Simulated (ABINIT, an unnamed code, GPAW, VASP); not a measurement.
**One structure in several programs: N2 (P1, 4 atoms in the cell)**

Self-consistent single point, at a second geometry (atoms moved at random). First geometry:

```yaml
crystal:
  lattice:
    - [4.14736, 0.00000, 0.00000]
    - [0.00000, 4.14736, 0.00000]
    - [0.00000, 0.00000, 5.42877]
  atoms:
    - { symbol: N, position: [0.90428, 0.90428, 0.00000] }
    - { symbol: N, position: [0.09572, 0.09572, 0.00000] }
    - { symbol: N, position: [0.59572, 0.40428, 0.50000] }
    - { symbol: N, position: [0.40428, 0.59572, 0.50000] }
```

Second geometry:
```
CELL_PARAMETERS angstrom
      4.14736     0.00000     0.00000
      0.00000     4.14736     0.00000
      0.00000     0.00000     5.42877
ATOMIC_POSITIONS crystal
  N  0.89267 0.90387 0.99182
  N  0.09235 0.08971 0.99881
  N  0.60753 0.40534 0.50630
  N  0.40745 0.60108 0.50306
```

Shared settings, as the unnamed code writes them: kpoints.mp_grid.grid = 6 6 4; scf.occupations.method = fixed. Potentials and cutoffs stand in the table.

| code | model | ΔF from the first geometry (meV/atom) | pressure (GPa) | largest force (eV/Å) | gap on the mesh (eV) | cutoff |
|---|---|---|---|---|---|---|
| GPAW | PBEsol, GPAW PAW datasets PBEsol (made by gpaw-setup) | 57.3 | – | 7.077 | 6.480 | 950 eV |
| unnamed code | PBEsol, PAW files made with PBE | 58.0 | -7.38 | 7.110 | 6.487 | default |
| VASP | PBEsol, VASP's PBE PAW potentials (set 64) | 38.8 | -8.76 | 5.885 | 6.447 | 400 eV |
| ABINIT | PBEsol, norm-conserving pseudopotentials (PseudoDojo nc-sr-04 PBEsol standard) | 53.7 | -6.70 | 6.769 | 6.444 | 42 Ha |

Size of the force on each atom (eV/Å): Sizes of forces hide their directions.

```tsv
code	N1	N2	N3	N4
GPAW	4.093	4.086	7.077	7.075
unnamed code	4.163	4.157	7.110	7.108
VASP	2.404	2.400	5.885	5.884
ABINIT	3.786	3.780	6.769	6.767
```

A dash marks a value that a program does not give, or that is left out as unsure.

Gaps are read on the mesh.

The spread over the programs that give each value: ΔF from the first geometry within 19.2 meV/atom; pressure within 2.06 GPa; largest force within 1.225 eV/Å; gap on the mesh within 0.043 eV.

The unnamed code's pressure is given at a fixed set of plane waves, as the other plane-wave codes print theirs; with its correction for the finite basis it is -7.16 GPa (the shift of 0.23 GPa shows how far the cutoff is from converged). The pressure of GPAW is left out: its cutoff lies under the one at which its stress was checked. In the pressure, VASP (by 1.38) lies more than 1 GPa from the median of the plane-wave programs.

VASP's run is marked for a possible Pulay error in its stress at this cutoff; no cutoff test was made. Its ΔF and forces also lie well below those of the other three programs. The N–N bond is so stiff that a small shift of its equilibrium length, from the potential or the cutoff, changes both strongly, so this gap is no measure of how far the programs themselves differ under PBEsol.

VASP ran the fixed occupations as a Gaussian smearing of 0.01 eV.

The starting cell comes from a database of computed structures (which also holds hypothetical and non-ambient phases and stackings), without a prior relaxation at this level. Its lattice was rescaled by a random factor within 2.5 % of one. For this run, on top of that: atoms moved at random.

Left out of this page: Quantum ESPRESSO, CP2K and SIESTA (not drawn, or without a comparable value).

Keys are those of the unnamed code.
